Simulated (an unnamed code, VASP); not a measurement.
**Ag3F: VASP beside the unnamed code**

INCAR

```
SYSTEM = Ag3F
PREC = Accurate
ENCUT = 600
EDIFF = 1E-7
ISMEAR = 0
SIGMA = 0.1
LREAL = .FALSE.
LASPH = .TRUE.
NELM = 60
ALGO = Normal
ISIF = 3
LWAVE = .FALSE.
LCHARG = .FALSE.
GGA = PE
IBRION = 2
NSW = 90
EDIFFG = -0.04
```

File KPOINTS:

```
Automatic mesh
0
G
  4 4 4
  0 0 0
```

The input POSCAR:

```
Ag3F
1.0
    0.0000000000      3.6475800900      3.6475800900
    3.6475800900      0.0000000000      3.6475800900
    3.6475800900      3.6475800900      0.0000000000
Ag F
3 1
Direct
    0.2500000000      0.2500000000      0.2500000000
    0.7500000000      0.7500000000      0.7500000000
    0.5000000000      0.5000000000      0.5000000000
    0.0000000000      0.0000000000      0.0000000000
```

Input for the unnamed code:

```yaml
crystal:
  lattice:
    - [0.0, 3.64758009, 3.64758009]
    - [3.64758009, 0.0, 3.64758009]
    - [3.64758009, 3.64758009, 0.0]
  atoms:
    - { symbol: Ag, position: [0.25, 0.25, 0.25] }
    - { symbol: Ag, position: [0.75, 0.75, 0.75] }
    - { symbol: Ag, position: [0.5, 0.5, 0.5] }
    - { symbol: F, position: [0.0, 0.0, 0.0] }
basis:
  ecutwfc: 420
kpoints:
  mp_grid: { grid: [4, 4, 4] }
hamiltonian:
  xc: pbe
scf:
  occupations: { method: gaussian, width: 0.1 }
  lower_state_search: "off"
output:
  forces: true
  stress: true
  eigenvalues: true
relax:
  adjacent_minimum: "off"
  f_tol: 0.04
  max_steps: 70
  cell: { stress_tol: 0.4 }
```

Change from the starting cell: species swapped into the SrCa3 type (Fm-3m, No. 225).

Alike in both runs: task relaxation of cell and atoms; functional PBE; k mesh 4 × 4 × 4; occupations gaussian, width 0.1 eV; no spin polarisation.

|  | VASP | unnamed code |
| --- | --- | --- |
| version | VASP 6.6.1 | unnamed code |
| potentials or method | VASP PAW PBE potentials, release 64 (Ag, F) | scalar-relativistic, plane waves, PAW |
| plane-wave cutoff (eV) | 600 | 420 |
| valence electrons in the cell | 40 | 64 |

|  | VASP | unnamed code | unnamed code less VASP |
| --- | --- | --- | --- |
| gap on the k mesh at the Fermi level, each at its own relaxed structure (eV) | none | none | - |
| relaxed volume (Å³/atom) | 16.51 | 16.70 | +0.185 |
| relaxed cell length with the largest relative difference (Å) | 4.537 | 4.554 | +0.0169 |
| energy change over the relaxation (meV/atom) | -365 | -360 | +5.1 |

A gap of «none» marks a metal or a gap that the smearing closes. The two sets of potentials don't hold the same shells in valence.

Caveats: the k mesh is coarse (spacing up to 0.37 Å⁻¹), so the values aren't converged; the volume moved by over 15 % (VASP).

Run times:

- unnamed code: 11 s of wall time on 1 thread of an Arm Neoverse V1, started by `dft run input.yaml --threads 1 --pin off --max-ram 2048MiB --backend cpu --events-out ev --progress --plain --runs-dir out`.

Each time is that of a single run on a shared host, so it is rough. The unnamed code's time covers its whole relaxation, of 6 steps. The unnamed code was a development build. These times show the scale of the cost.
